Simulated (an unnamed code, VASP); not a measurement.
**GaSb in two plane-wave programs**

Wanted: the spread between two codes on one cell, functional and k mesh. The cell is taken from a series of runs on this material, whose earlier steps may have relaxed, scaled, displaced or heated it; both programs get it as it stands.

Method: plane waves, with VASP 6.6.1 beside it; LDA, in the unnamed code.

## 1. The starting structure

The cell holds 2 atoms: 1 Ga and 1 Sb. Cell: a = 4.141 Å, b = 4.141 Å, c = 25.200 Å, α = 90.0°, β = 90.0°, γ = 120.0°. Vacuum lies along c.

Structure file:

```cif
data_structure
_symmetry_space_group_name_H-M 'P 1'
_symmetry_Int_Tables_number 1
_cell_length_a 4.1405
_cell_length_b 4.1405
_cell_length_c 25.2000
_cell_angle_alpha 90.000
_cell_angle_beta 90.000
_cell_angle_gamma 120.000
_cell_volume 374.15
loop_
_atom_site_label
_atom_site_type_symbol
_atom_site_fract_x
_atom_site_fract_y
_atom_site_fract_z
_atom_site_occupancy
Ga1 Ga 0.33333 0.66667 0.41146 1
Sb2 Sb 0.66667 0.33333 0.38219 1
```

## 2. VASP: zone-centre phonons, LDA, pair 1

Second derivatives magnify differences that forces hide, and they need a tight electronic threshold.

Lines of VASP's logs that name or quote its potential files are left out.

INCAR reads:

```
SYSTEM = GaSb
PREC = Accurate
ENCUT = 500
EDIFF = 1E-08
NELM = 120
ISMEAR = 0
SIGMA = 0.01
LREAL = .FALSE.
ALGO = Normal
GGA = PW92
NBANDS = 15
LORBIT = 11
LWAVE = .FALSE.
LCHARG = .FALSE.
ISIF = 2
IBRION = 8
LASPH = .TRUE.
GGA_COMPAT = .FALSE.
EFERMI = MIDGAP
NELMDL = -8
KPAR = 2
```

POSCAR reads:

```
GaSb
1.0
    4.1405466528      0.0000000000      0.0000000000
   -2.0702733264      3.5858185869      0.0000000000
    0.0000000000      0.0000000000     25.2000000000
Ga Sb
1 1
Direct
    0.3333333333      0.6666666667      0.4114647810
    0.6666666666      0.3333333334      0.3821860127
```

KPOINTS reads:

```
Automatic mesh
0
Gamma
9 9 1
0 0 0
```

The projector-augmented-wave data sets are Ga_d and Sb (LDA family, release 64).

Launch:

```bash
$ mpirun -np 2 vasp_std
```

Numbers of over 12 decimals in the logs are rounded to 6 here.

Output:

```text
[banner, memory and clock lines left out]
running    2 mpi-ranks, on    1 nodes
 distrk:  each k-point on    1 cores,    2 groups
 distr:  one band on    1 cores,    1 groups

 POSCAR found type information on POSCAR GaSb
 POSCAR found :  2 types and       2 ions
|                                                                             |
|               ----> ADVICE to this user running VASP <----                  |
|                                                                             |
|     You enforced a specific xc type in the INCAR file but a different       |
|     [... a line on the potential file left out ...]
|     I HOPE YOU KNOW WHAT YOU ARE DOING!                                     |
|                                                                             |

 LDA part: xc-table for (Slater(with rela. corr.)+PW92), standard interpolation
 POSCAR, INCAR and KPOINTS ok, starting setup
 FFT: planning ... GRIDC
 FFT: planning ... GRID_SOFT
 FFT: planning ... GRID
 WAVECAR not read
 entering main loop
       N       E                     dE             d eps       ncg     rms          rms(c)
DAV:   1     0.734621544149E+02    0.73462E+02   -0.67165E+03   432   0.810E+02
DAV:   2    -0.192157038229E+01   -0.75384E+02   -0.72334E+02   467   0.170E+02
DAV:   3    -0.759975904753E+01   -0.56782E+01   -0.56588E+01   437   0.515E+01
DAV:   4    -0.781258305613E+01   -0.21282E+00   -0.21263E+00   536   0.113E+01
DAV:   5    -0.781934433064E+01   -0.67613E-02   -0.67611E-02   511   0.173E+00
DAV:   6    -0.781943705381E+01   -0.92723E-04   -0.92723E-04   530   0.218E-01
DAV:   7    -0.781944029134E+01   -0.32375E-05   -0.32375E-05   567   0.384E-02
DAV:   8    -0.781944035420E+01   -0.62862E-07   -0.62836E-07   557   0.513E-03    0.345E+00
DAV:   9    -0.763392550393E+01    0.18551E+00   -0.21772E-01   480   0.542E+00    0.195E+00
DAV:  10    -0.756313463845E+01    0.70791E-01   -0.16972E-01   472   0.289E+00    0.442E-01
DAV:  11    -0.755990483978E+01    0.32298E-02   -0.22374E-02   479   0.148E+00    0.202E-01
DAV:  12    -0.755907902101E+01    0.82582E-03   -0.22858E-03   465   0.361E-01    0.767E-02
DAV:  13    -0.755930323366E+01   -0.22421E-03   -0.21067E-04   541   0.150E-01    0.356E-02
DAV:  14    -0.755941375589E+01   -0.11052E-03   -0.86227E-04   430   0.117E-01    0.520E-02
[...]
DAV:  21    -0.756090224282E+01   -0.21725E-04   -0.86680E-07   458   0.329E-03    0.423E-04
DAV:  22    -0.756091068720E+01   -0.84444E-05   -0.31857E-07   458   0.202E-03    0.269E-04
DAV:  23    -0.756091274534E+01   -0.20581E-05   -0.44507E-08   403   0.902E-04    0.221E-04
DAV:  24    -0.756091337757E+01   -0.63223E-06   -0.12177E-08   382   0.467E-04    0.472E-05
DAV:  25    -0.756091347802E+01   -0.10045E-06   -0.42312E-10   383   0.149E-04    0.187E-05
DAV:  26    -0.756091354160E+01   -0.63572E-07   -0.44244E-10   313   0.889E-05    0.931E-06
DAV:  27    -0.756091355983E+01   -0.18234E-07    0.18042E-10   369   0.523E-05    0.982E-06
DAV:  28    -0.756091356393E+01   -0.40991E-08    0.31798E-10   348   0.331E-05
   1 F= -.75609136E+01 E0= -.75609136E+01  d E =0.000000E+00
 Linear response reoptimize wavefunctions to high precision
DAV:   1    -0.756091356655E+01   -0.26230E-08    0.36140E-10   369   0.222E-05
DAV:   2    -0.756091356663E+01   -0.80945E-10    0.38800E-10   362   0.107E-05
 Linear response DOF=           4
 Linear response progress:
  Degree of freedom:   1/  4
       N       E                     dE             d eps       ncg     rms          rms(c)
RMM:   1    -0.169456562322E+00   -0.16946E+00    0.21412E-02  1493   0.859E+00
RMM:   2    -0.167659366873E+00    0.17972E-02   -0.41734E-02  2279   0.146E+00    0.483E-02
RMM:   3    -0.167231786474E+00    0.42758E-03   -0.27451E-03  2386   0.373E-01    0.335E-02
RMM:   4    -0.167171295882E+00    0.60491E-04   -0.60901E-04  2471   0.143E-01    0.153E-02
RMM:   5    -0.167145049603E+00    0.26246E-04   -0.72072E-05  2588   0.541E-02    0.527E-03
RMM:   6    -0.167151281890E+00   -0.62323E-05   -0.13513E-05  2552   0.213E-02    0.229E-03
RMM:   7    -0.167154250143E+00   -0.29683E-05   -0.33681E-08  2594   0.102E-02    0.348E-04
RMM:   8    -0.167153398953E+00    0.85119E-06   -0.30351E-06  2590   0.517E-03    0.296E-04
RMM:   9    -0.167152922436E+00    0.47652E-06   -0.72573E-07  2565   0.268E-03    0.507E-05
RMM:  10    -0.167153103063E+00   -0.18063E-06   -0.13181E-08  2570   0.143E-03    0.445E-05
RMM:  11    -0.167153326270E+00   -0.22321E-06   -0.12870E-07  2642   0.782E-04    0.299E-05
RMM:  12    -0.167153429774E+00   -0.10350E-06   -0.21533E-08  2515   0.442E-04    0.643E-06
RMM:  13    -0.167153408956E+00    0.20818E-07   -0.38289E-08  2482   0.261E-04    0.104E-05
RMM:  14    -0.167153500144E+00   -0.91188E-07    0.28005E-08  2516   0.162E-04    0.467E-06
RMM:  15    -0.167153473685E+00    0.26458E-07   -0.39848E-08  2400   0.108E-04    0.672E-06
RMM:  16    -0.167153504115E+00   -0.30429E-07   -0.19833E-08  2461   0.775E-05    0.581E-07
RMM:  17    -0.167153493476E+00    0.10639E-07    0.34691E-08  2410   0.621E-05    0.255E-06
RMM:  18    -0.167153509912E+00   -0.16436E-07   -0.97210E-09  2514   0.538E-05    0.388E-07
RMM:  19    -0.167153506953E+00    0.29591E-08   -0.56495E-09  2411   0.489E-05    0.138E-06
 first order change of Fermi-energy  -0.12553E+01
 force on displaced ion       1 direction 1 : -11.549   0.001  -0.000
 Linear response progress:
  Degree of freedom:   2/  4
       N       E                     dE             d eps       ncg     rms          rms(c)
RMM:   1    -0.174492559254E+00   -0.17449E+00    0.27293E-01   439   0.911E+00
RMM:   2    -0.176251342530E+00   -0.17588E-02   -0.22810E-02   625   0.129E+00    0.434E-02
RMM:   3    -0.176864568322E+00   -0.61323E-03   -0.62270E-03   651   0.543E-01    0.295E-02
RMM:   4    -0.176892088161E+00   -0.27520E-04   -0.16674E-03   725   0.240E-01    0.195E-02
RMM:   5    -0.176924613039E+00   -0.32525E-04   -0.68572E-05   743   0.587E-02    0.684E-03
RMM:   6    -0.176936608567E+00   -0.11996E-04   -0.80497E-06   692   0.255E-02    0.148E-03
RMM:   7    -0.176928949334E+00    0.76592E-05   -0.20806E-06   720   0.116E-02    0.875E-04
RMM:   8    -0.176929663446E+00   -0.71411E-06   -0.71631E-07   663   0.561E-03    0.535E-04
RMM:   9    -0.176934306839E+00   -0.46434E-05   -0.64723E-07   744   0.325E-03    0.347E-04
RMM:  10    -0.176936860146E+00   -0.25533E-05   -0.25743E-07   696   0.174E-03    0.199E-04
RMM:  11    -0.176938392159E+00   -0.15320E-05   -0.12299E-07   742   0.101E-03    0.111E-04
RMM:  12    -0.176938148844E+00    0.24331E-06   -0.93158E-08   685   0.811E-04    0.752E-05
RMM:  13    -0.176938328548E+00   -0.17970E-06   -0.14742E-08   759   0.303E-04    0.459E-05
RMM:  14    -0.176938509132E+00   -0.18058E-06   -0.19874E-08   667   0.322E-04    0.272E-05
RMM:  15    -0.176938556552E+00   -0.47420E-07   -0.11598E-09   763   0.130E-04    0.210E-05
RMM:  16    -0.176938383255E+00    0.17330E-06   -0.26422E-09   674   0.135E-04    0.215E-05
RMM:  17    -0.176938449413E+00   -0.66158E-07   -0.18947E-09   700   0.845E-05    0.151E-05
RMM:  18    -0.176938534684E+00   -0.85270E-07   -0.15551E-09   722   0.831E-05    0.543E-06
RMM:  19    -0.176938531565E+00    0.31188E-08   -0.14859E-09   730   0.695E-05    0.642E-06
 first order change of Fermi-energy   0.80093E+00
 force on displaced ion       1 direction 3 :   0.000  -0.000  -3.150
 Linear response progress:
  Degree of freedom:   3/  4
       N       E                     dE             d eps       ncg     rms          rms(c)
RMM:   1    -0.295797345947E-01   -0.29580E-01   -0.24820E-03  2439   0.154E+00
RMM:   2    -0.260241425124E-01    0.35556E-02   -0.54812E-03  2231   0.475E-01    0.773E-02
RMM:   3    -0.260807241729E-01   -0.56582E-04   -0.38540E-04  2416   0.144E-01    0.380E-02
RMM:   4    -0.261200985535E-01   -0.39374E-04   -0.41076E-05  2464   0.521E-02    0.974E-03
RMM:   5    -0.261463791420E-01   -0.26281E-04   -0.71737E-06  2646   0.212E-02    0.327E-03
RMM:   6    -0.261396183472E-01    0.67608E-05   -0.11824E-06  2519   0.750E-03    0.115E-03
RMM:   7    -0.261393086183E-01    0.30973E-06   -0.33100E-07  2693   0.292E-03    0.300E-04
RMM:   8    -0.261397100610E-01   -0.40144E-06   -0.83790E-08  2514   0.124E-03    0.902E-05
RMM:   9    -0.261397446424E-01   -0.34581E-07   -0.60058E-09  2688   0.479E-04    0.322E-05
RMM:  10    -0.261397010258E-01    0.43617E-07    0.97840E-09  2578   0.215E-04    0.967E-06
RMM:  11    -0.261397248540E-01   -0.23828E-07    0.42989E-10  2727   0.972E-05    0.936E-06
RMM:  12    -0.261397200910E-01    0.47630E-08   -0.65924E-10  2554   0.462E-05    0.638E-06
 first order change of Fermi-energy   0.12550E+01
 force on displaced ion       2 direction 1 : -11.486   0.002   0.000
 Linear response progress:
  Degree of freedom:   4/  4
       N       E                     dE             d eps       ncg     rms          rms(c)
RMM:   1    -0.450881220307E-01   -0.45088E-01    0.26691E-02   669   0.133E+00
RMM:   2    -0.452172456320E-01   -0.12912E-03   -0.28641E-03   681   0.314E-01    0.543E-02
RMM:   3    -0.451781541501E-01    0.39091E-04   -0.21113E-04   748   0.979E-02    0.256E-02
RMM:   4    -0.451393211036E-01    0.38833E-04   -0.38557E-05   756   0.408E-02    0.952E-03
RMM:   5    -0.451202746387E-01    0.19046E-04   -0.84452E-06   775   0.177E-02    0.284E-03
RMM:   6    -0.451143625902E-01    0.59120E-05   -0.18196E-06   730   0.788E-03    0.112E-03
RMM:   7    -0.451136245182E-01    0.73807E-06   -0.44554E-07   731   0.371E-03    0.656E-04
RMM:   8    -0.451143478086E-01   -0.72329E-06   -0.22697E-07   725   0.222E-03    0.343E-04
RMM:   9    -0.451146463982E-01   -0.29859E-06   -0.97378E-08   710   0.136E-03    0.228E-04
RMM:  10    -0.451152812076E-01   -0.63481E-06   -0.14978E-07   735   0.106E-03    0.162E-04
RMM:  11    -0.451154805183E-01   -0.19931E-06   -0.32078E-08   699   0.530E-04    0.782E-05
RMM:  12    -0.451157541184E-01   -0.27360E-06   -0.31593E-08   698   0.415E-04    0.493E-05
RMM:  13    -0.451158488190E-01   -0.94701E-07   -0.15076E-08   723   0.259E-04    0.381E-05
RMM:  14    -0.451158480970E-01    0.72191E-09   -0.34916E-09   689   0.164E-04    0.150E-05
 first order change of Fermi-energy  -0.80022E+00
 force on displaced ion       2 direction 3 :   0.000  -0.000  -3.169
 Linear response finished
```

Hardware: 2 MPI ranks of Intel Xeon Platinum 8259CL at 2.50GHz (Skylake/Cascade Lake), shared host.

From OUTCAR (step 2):

```text
ion  position               nearest neighbor table
   1  0.333  0.667  0.411-   2 2.50   2 2.50   2 2.50
   2  0.667  0.333  0.382-   1 2.50   1 2.50   1 2.50

  LATTYP: Found a hexagonal cell.
 ALAT       =     4.1405466528
 C/A-ratio  =     6.0861528955

 Subroutine GETGRP returns: Found  6 space group operations
 (whereof  6 operations were pure point group operations)

The static configuration has the point symmetry C_3v.

 Found     12 irreducible k-points:

   k-points           NKPTS =     12   k-points in BZ     NKDIM =     12   number of bands    NBANDS=     15

   dimension x,y,z NGX =    30 NGY =   30 NGZ =  192
   dimension x,y,z NGXF=    60 NGYF=   60 NGZF=  384

   ENCUT  =  500.0 eV  36.75 Ry    6.06 a.u.   7.55  7.55 45.95*2*pi/ulx,y,z

   NELECT =      18.0000    total number of electrons

 k-points in reciprocal lattice and weights: Automatic mesh
   0.00000000  0.00000000  0.00000000       0.012
   0.11111111  0.00000000  0.00000000       0.074
   0.22222222  0.00000000  0.00000000       0.074
   0.33333333  0.00000000  0.00000000       0.074
   0.44444444  0.00000000  0.00000000       0.074
   0.11111111  0.11111111  0.00000000       0.074
   0.22222222  0.11111111  0.00000000       0.148
   0.33333333  0.11111111  0.00000000       0.148
   0.44444444  0.11111111  0.00000000       0.074
   0.22222222  0.22222222  0.00000000       0.074
   0.33333333  0.22222222  0.00000000       0.148
   0.33333333  0.33333333  0.00000000       0.025

 average (electrostatic) potential at core
       1 -74.7348       2 -96.2156

  Total        1.9266163      1.9266163      0.0147128      0.0000000      0.0000000      0.0000000
  in kB        8.2501013      8.2501013      0.0630028      0.0000000      0.0000000      0.0000000
  external PRESSURE =       5.5210685 kB  Pullay stress =       0.0000000 kB

  energy-cutoff  :      500.00
  volume of cell :      374.15
      direct lattice vectors                 reciprocal lattice vectors
     4.140546653  0.000000000  0.000000000     0.241514004  0.139438175  0.000000000
    -2.070273326  3.585818587  0.000000000     0.000000000  0.278876350  0.000000000
     0.000000000  0.000000000 25.200000000     0.000000000  0.000000000  0.039682540

 POSITION                                       TOTAL-FORCE (eV/Angst)
 -----------------------------------------------------------------------------------
     -0.00000      2.39055     10.36891         0.000000      0.000000      0.023132
      2.07027      1.19527      9.63109        -0.000000     -0.000000     -0.023132
 -----------------------------------------------------------------------------------
    total drift:                                0.000001     -0.000001      0.000029

 Eigenvectors and eigenvalues of the dynamical matrix
 ----------------------------------------------------

   1 f  =    7.971212 THz    50.084603 2PiTHz  265.891016 cm-1    32.966270 meV
             X         Y         Z           dx          dy          dz
     -0.000000  2.390546 10.368912     0.000000   -0.798198    0.000000
      2.070273  1.195273  9.631088     0.000000    0.602395   -0.000000

   2 f  =    7.971212 THz    50.084603 2PiTHz  265.891016 cm-1    32.966270 meV
             X         Y         Z           dx          dy          dz
     -0.000000  2.390546 10.368912     0.798198    0.000000   -0.000000
      2.070273  1.195273  9.631088    -0.602395   -0.000000    0.000000

   3 f  =    4.171805 THz    26.212226 2PiTHz  139.156448 cm-1    17.253193 meV
             X         Y         Z           dx          dy          dz
     -0.000000  2.390546 10.368912    -0.000000    0.000000    0.796546
      2.070273  1.195273  9.631088    -0.000000    0.000000   -0.604578

   4 f/i=    0.005958 THz     0.037436 2PiTHz    0.198742 cm-1     0.024641 meV
             X         Y         Z           dx          dy          dz
     -0.000000  2.390546 10.368912     0.000000    0.000000    0.604578
      2.070273  1.195273  9.631088     0.000000    0.000000    0.796546

   5 f/i=    0.010442 THz     0.065611 2PiTHz    0.348319 cm-1     0.043186 meV
             X         Y         Z           dx          dy          dz
     -0.000000  2.390546 10.368912    -0.236122   -0.554190    0.000000
      2.070273  1.195273  9.631088    -0.312872   -0.734324    0.000000

   6 f/i=    0.010442 THz     0.065611 2PiTHz    0.348319 cm-1     0.043186 meV
             X         Y         Z           dx          dy          dz
     -0.000000  2.390546 10.368912     0.554190   -0.236122    0.000000
      2.070273  1.195273  9.631088     0.734324   -0.312872    0.000000

 ELASTIC MODULI CONTR FROM IONIC RELAXATION (kBar)
 Direction    XX          YY          ZZ          XY          YZ          ZX
 --------------------------------------------------------------------------------
 XX         -74.2402      3.4239    -16.2431     -0.0000    -26.9532     -0.0000
 YY           3.4239    -74.2402    -16.2431      0.0000     26.9532      0.0000
 ZZ         -16.2431    -16.2431     -7.4514     -0.0000     -0.0000      0.0000
 XY          -0.0000      0.0000     -0.0000    -38.8320     -0.0000    -33.9357
 YZ         -26.9532     26.9532     -0.0000     -0.0000    -18.7081      0.0000
 ZX          -0.0000      0.0000      0.0000    -33.9357      0.0000    -29.6567
 --------------------------------------------------------------------------------
```

(Part 1 of 3 ends here.)

[Lines on the potential files, build, host, timing and source positions are cut from VASP's logs without a mark.]

[Logs are printed without paths, hosts, clocks, repeated set-up lines and the standing remarks that a program may print on its own settings, such as how far it seeks lower states.]

[Hosts, paths, dates, database ids (printed as entryN), source tags and the programs' standing remarks are cut or masked in the printed files.]

[VASP runs that did not converge can be left out without a line of their own.]
